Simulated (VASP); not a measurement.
# HfRh3 (Pm-3m) in VASP: relaxation of cell and atoms with PBEsol

Aim: the relaxation of cell and atoms of HfRh3 with PBEsol.

Program: VASP 6.6.1. These are calculated values, not measurements. Logs are shortened: lines on timing, memory, paths and dates and some standing lists are left out, and cuts for length are marked.

### Step 1. The cell of the first run

It takes space group Pm-3m (No. 221, cubic). Conventional cell: a = 3.910 Å, b = 3.910 Å, c = 3.910 Å, α = 90.00°, β = 90.00°, γ = 90.00°. Within 3.6 Å of Hf (site symmetry m-3m) lie 12 Rh at 2.76 Å. Rh (site symmetry 4/mmm) has 4 Hf at 2.76 Å and 8 Rh at 2.76 Å within 3.6 Å.

### Step 2. Relaxation of cell and atoms, PBEsol

Contents of INCAR:

```
SYSTEM = HfRh3
PREC = Accurate
ENCUT = 600
EDIFF = 1E-6
ISMEAR = -1
SIGMA = 0.1
LREAL = .False.
LASPH = .True.
NELM = 60
ALGO = Normal
ISIF = 3
LWAVE = .False.
LCHARG = .False.
GGA = PS
IBRION = 2
NSW = 80
EDIFFG = -0.03
```

Contents of KPOINTS:

```
Automatic mesh
0
Gamma
  11 11 11
  0 0 0
```

Contents of POSCAR:

```
HfRh3
1.0
    3.9100000000      0.0000000000      0.0000000000
    0.0000000000      3.9100000000      0.0000000000
    0.0000000000      0.0000000000      3.9100000000
Hf Rh
1 3
Direct
    0.0000000000      0.0000000000      0.0000000000
    0.0000000000      0.5000000000      0.5000000000
    0.5000000000      0.0000000000      0.5000000000
    0.5000000000      0.5000000000      0.0000000000
```

Potentials or basis: VASP PAW PBE potentials, release 64 (Hf_pv, Rh_pv).

Started as:

```console
cat potpaw_PBE.64/Hf_pv/POTCAR potpaw_PBE.64/Rh_pv/POTCAR > POTCAR
mpirun -np 1 vasp_std > vasp.out
```

OUTCAR:

```text
SYSTEM = HfRh3
   PREC = Accurate
   ENCUT = 600
   EDIFF = 1E-6
   ISMEAR = -1
   LREAL = .False.
   LASPH = .True.
   NELM = 60
   ISIF = 3
   GGA = PS
   IBRION = 2
   NSW = 80
   EDIFFG = -0.03

 ion  position               nearest neighbor table
   1  0.000  0.000  0.000-   2 2.76   3 2.76   4 2.76   2 2.76   3 2.76   2 2.76   4 2.76   2 2.76
                             3 2.76   4 2.76   3 2.76   4 2.76
   2  0.000  0.500  0.500-   1 2.76   3 2.76   4 2.76   1 2.76   4 2.76   1 2.76   3 2.76   1 2.76
                             3 2.76   4 2.76   4 2.76   3 2.76
   3  0.500  0.000  0.500-   1 2.76   2 2.76   4 2.76   1 2.76   4 2.76   2 2.76   4 2.76   4 2.76
                             1 2.76   2 2.76   1 2.76   2 2.76
   4  0.500  0.500  0.000-   1 2.76   2 2.76   3 2.76   2 2.76   3 2.76   1 2.76   3 2.76   3 2.76
                             1 2.76   2 2.76   2 2.76   1 2.76

  LATTYP: Found a simple cubic cell.
 ALAT       =     3.9100000000

  Lattice vectors:

 A1 = (   3.9100000000,   0.0000000000,   0.0000000000)
 A2 = (   0.0000000000,   3.9100000000,   0.0000000000)
 A3 = (   0.0000000000,   0.0000000000,   3.9100000000)

Analysis of symmetry for initial positions (statically):
=====================================================================
 Subroutine PRICEL returns:
 Original cell was already a primitive cell.

 Routine SETGRP: Setting up the symmetry group for a
 simple cubic supercell.

 Subroutine GETGRP returns: Found 48 space group operations
 (whereof 48 operations were pure point group operations)
 out of a pool of 48 trial point group operations.

The static configuration has the point symmetry O_h .

Analysis of symmetry for dynamics (positions and initial velocities):
=====================================================================
 Subroutine PRICEL returns:
 Original cell was already a primitive cell.

 Routine SETGRP: Setting up the symmetry group for a
 simple cubic supercell.

 Subroutine GETGRP returns: Found 48 space group operations
 (whereof 48 operations were pure point group operations)
 out of a pool of 48 trial point group operations.

The dynamic configuration has the point symmetry O_h .

 Subroutine INISYM returns: Found 48 space group operations
 (whereof 48 operations are pure point group operations),
 and found     1 'primitive' translations

----------------------------------------------------------------------------------------

                                     Primitive cell

  volume of cell :      59.7765

  direct lattice vectors                    reciprocal lattice vectors
     3.910000000  0.000000000  0.000000000     0.255754476  0.000000000  0.000000000
     0.000000000  3.910000000  0.000000000     0.000000000  0.255754476  0.000000000
     0.000000000  0.000000000  3.910000000     0.000000000  0.000000000  0.255754476

  length of vectors
     3.910000000  3.910000000  3.910000000     0.255754476  0.255754476  0.255754476

  position of ions in fractional coordinates (direct lattice)
     0.000000000  0.000000000  0.000000000
     0.000000000  0.500000000  0.500000000
     0.500000000  0.000000000  0.500000000
     0.500000000  0.500000000  0.000000000

  ion indices of the primitive-cell ions
   primitive index   ion index
                 1           1
                 2           2
                 3           3
                 4           4

----------------------------------------------------------------------------------------

 KPOINTS: Automatic mesh

Automatic generation of k-mesh.
 Grid dimensions read from file:
 generate k-points for:   11   11   11

 Generating k-lattice:

  Cartesian coordinates                     Fractional coordinates (reciprocal lattice)
     0.023250407  0.000000000  0.000000000     0.090909091  0.000000000  0.000000000
     0.000000000  0.023250407  0.000000000     0.000000000  0.090909091  0.000000000
     0.000000000  0.000000000  0.023250407     0.000000000  0.000000000  0.090909091

  Length of vectors
     0.023250407  0.023250407  0.023250407

  Shift w.r.t. Gamma in fractional coordinates (k-lattice)
     0.000000000  0.000000000  0.000000000

 Subroutine IBZKPT returns following result:
 ===========================================

 Found     56 irreducible k-points:

 Following reciprocal coordinates:
            Coordinates               Weight
  0.000000  0.000000  0.000000      1.000000
  0.090909  0.000000  0.000000      6.000000
  0.181818  0.000000  0.000000      6.000000
  0.272727  0.000000  0.000000      6.000000
  0.363636  0.000000  0.000000      6.000000
  0.454545  0.000000  0.000000      6.000000
[... 16 lines left out ...]
  0.181818  0.090909  0.090909     24.000000
  0.272727  0.090909  0.090909     24.000000
 [... further k-points ...]
   k-points           NKPTS =     56   k-points in BZ     NKDIM =     56   number of bands    NBANDS=     33
   number of dos      NEDOS =    301   number of ions     NIONS =      4
   total plane-waves  NPLWV =  32768
   dimension x,y,z NGX =    32 NGY =   32 NGZ =   32
   dimension x,y,z NGXF=    64 NGYF=   64 NGZF=   64
   ions per type =               1   3
   NGX,Y,Z   is equivalent  to a cutoff of  13.61, 13.61, 13.61 a.u.
   NGXF,Y,Z  is equivalent  to a cutoff of  27.21, 27.21, 27.21 a.u.
 SYSTEM =  HfRh3
   PREC   = accura    normal or accurate (medium, high low for compatibility)
   ISTART =      0    job   : 0-new  1-cont  2-samecut
   ICHARG =      2    charge: 1-file 2-atom 10-const
   ISPIN  =      1    spin polarized calculation?
   LNONCOLLINEAR =      F non collinear calculations
   LSORBIT =      F    spin-orbit coupling
   LASPH  =      T    aspherical Exc in radial PAW
   ENCUT  =  600.0 eV  44.10 Ry    6.64 a.u.   7.81  7.81  7.81*2*pi/ulx,y,z
   NELM   =     60;   NELMIN=  2; NELMDL= -5     # of ELM steps
   EDIFF  = 0.1E-05   stopping-criterion for ELM
   LREAL  =      F    real-space projection
   EDIFFG = -.3E-01   stopping-criterion for IOM
   NSW    =     80    number of steps for IOM
   IBRION =      2    ionic relax: 0-MD 1-quasi-New 2-CG
   NFREE  =      1    steps in history (QN), initial steepest desc. (CG)
   ISIF   =      3    stress and relaxation
   ISYM   =      2    0-nonsym 1-usesym 2-fastsym
   POTIM  = 0.5000    time-step for ionic-motion
   TEBEG  =    0.0;   TEEND  =   0.0 temperature during run
   PSTRESS=    0.0 pullay stress
   NELECT =      55.0000    total number of electrons
   NUPDOWN=      -1.0000    fix difference up-down
   EMIN   =  10.00;   EMAX   =-10.00  energy-range for DOS
   EFERMI =   0.00;   METHOD = LEGACY
   ISMEAR =    -1;   SIGMA  =   0.10  broadening in eV -4-tet -1-fermi 0-gaus
   EFERMI_NEDOS =   21; number of points for ismear=-14 and -15
   IALGO  =     38    algorithm
   IMIX   =      4    mixing-type and parameters
     AMIX     =   0.40;   BMIX     =  1.00
     AMIX_MAG =   1.60;   BMIX_MAG =  1.00
  volume/ion in A,a.u.               =      14.94       100.85
  Fermi-wavevector in a.u.,A,eV,Ry     =   1.592278  3.008970 34.495532  2.535350
  Thomas-Fermi vector in A             =   2.690688
   LORBIT       =      0    0 simple, 1 ext, 2 COOP (PROOUT), +10 PAW based schemes
   GGA     = PS    functional components
   LHFCALC =     F    Hartree Fock is set to
   AEXX    =    0.0000 exact exchange contribution
   IVDW    =     0    specifies the selected vdW correction
   LEPSILON=     F    determine dielectric tensor
   LRPA    =     F    only Hartree local field effects (RPA)
 conjugate gradient relaxation of ions
 non-spin polarized calculation
  energy-cutoff  :      600.00
  volume of cell :       59.78
 maximum number of plane-waves:      2010
 NGX is ok and might be reduce to    32
   NGX = 15   NGY = 15   NGZ = 15

--------------------------------------- Ionic step        1  -------------------------------------------

 number of electron      55.0000018 magnetization

 Free energy of the ion-electron system (eV)
  ---------------------------------------------------
  ext. energy  EPLUGINS =         0.00000000
  ---------------------------------------------------
  free energy    TOTEN  =       -37.99130573 eV

  energy without entropy =      -37.87186127  energy(sigma->0) =      -37.93158350

------------------------ aborting loop because EDIFF is reached ----------------------------------------

  FORCE on cell =-STRESS in cart. coord.  units (eV):
  Direction    XX          YY          ZZ          XY          YZ          ZX
  --------------------------------------------------------------------------------------
  -------------------------------------------------------------------------------------
  Total       -1.3577925     -1.3577925     -1.3577925     -0.0000000     -0.0000000     -0.0000000
  in kB      -36.3926528    -36.3926528    -36.3926528     -0.0000000     -0.0000000     -0.0000000
  external PRESSURE =     -36.3926528 kB  Pullay stress =       0.0000000 kB
[... 23 lines left out ...]
  energy  without entropy=      -37.8718612687  energy(sigma->0) =      -37.93158350

--------------------------------------- Ionic step        2  -------------------------------------------

 number of electron      55.0000015 magnetization

 E-fermi :  10.2802     XC(G=0): -13.9116

 val. band max:       10.2623338942   @ k =   0.4545   0.2727   0.0000
 cond. band min:      10.3023555572   @ k =   0.3636   0.0000   0.0000
 fundamental gap:      0.0400216630
 Fermi energy:        10.2801780007

 k-point     1 :       0.0000    0.0000    0.0000
  band No.  band energies     occupation
      1     -36.1127      2.00000
      2     -36.1127      2.00000
      3     -36.1127      2.00000
      4     -35.8541      2.00000
      5     -35.8541      2.00000
      6     -35.8541      2.00000
[... 890 lines left out ...]
  energy  without entropy=      -37.8347026448  energy(sigma->0) =      -37.89060796

--------------------------------------- Ionic step        3  -------------------------------------------

 number of electron      55.0000017 magnetization

 Free energy of the ion-electron system (eV)
  ---------------------------------------------------
  ext. energy  EPLUGINS =         0.00000000
  ---------------------------------------------------
  free energy    TOTEN  =       -38.00174375 eV

  energy without entropy =      -37.88470837  energy(sigma->0) =      -37.94322606

 E-fermi :   9.7725     XC(G=0): -13.7025

 val. band max:        9.7582579973   @ k =   0.4545   0.4545   0.3636
 cond. band min:       9.7875459870   @ k =   0.3636   0.0000   0.0000
 fundamental gap:      0.0292879897
 Fermi energy:         9.7725431444

 k-point     1 :       0.0000    0.0000    0.0000
  band No.  band energies     occupation
      1     -36.5229      2.00000
      2     -36.5229      2.00000
      3     -36.5229      2.00000
      4     -36.2942      2.00000
      5     -36.2942      2.00000
      6     -36.2942      2.00000
[... 886 lines left out ...]
  FREE ENERGIE OF THE ION-ELECTRON SYSTEM (eV)
  ---------------------------------------------------
  free  energy   TOTEN  =       -38.0017437493 eV

  energy  without entropy=      -37.8847083713  energy(sigma->0) =      -37.94322606

 reached required accuracy - stopping structural energy minimisation
```

Run time: 84 s. Hardware: 1 thread of Intel Xeon 6975P-C (Granite Rapids), shared host; peak memory 0.26 GiB.

Results:

```
Free energy                           : -38.0017 eV
Relaxed volume                        : 14.72 Å³/atom
Relaxed cell                          : a = 3.890 Å, b = 3.890 Å, c = 3.890 Å, α = 90.00°, β = 90.00°, γ = 90.00°
Space group after relaxing (to 0.1 Å) : Pm-3m (No. 221)
Energy gained by relaxing             : 2.6 meV/atom
Ionic steps                           : 3
Pressure after relaxing               : 0.0 GPa
Band gap on the k mesh                : zero (an odd number of electrons rules out a gap without spin polarisation)
```

The path:
```
step  energy change (eV)  largest force (eV/Å)  pressure (GPa)  volume (Å³)
   1              0.0000                0.0000           -3.64        59.78
   2              0.0448                0.0000            9.21        56.89
   3             -0.0104                0.0000           -0.05        58.88
```

Final structure:
```
CELL_PARAMETERS angstrom
3.89043 0.00000 0.00000
0.00000 3.89043 0.00000
0.00000 0.00000 3.89043
ATOMIC_POSITIONS crystal
Hf 0.00000 0.00000 0.00000
Rh 0.00000 0.50000 0.50000
Rh 0.50000 0.00000 0.50000
Rh 0.50000 0.50000 0.00000
```

Levels at points of the mesh, in eV from the Fermi level:
```
           k point  band 23  band 24  band 25  band 26  band 27  band 28  band 29  band 30  band 31  band 32
(0.00, 0.00, 0.00)    -0.21    -0.21     0.69     1.18     1.18     1.18     3.75     3.75     3.75     4.34
```

Caveat: the PAW data sets were made with another functional, which shifts forces and pressure a little; spin-orbit coupling is left out, which moves the levels of the heavy elements.
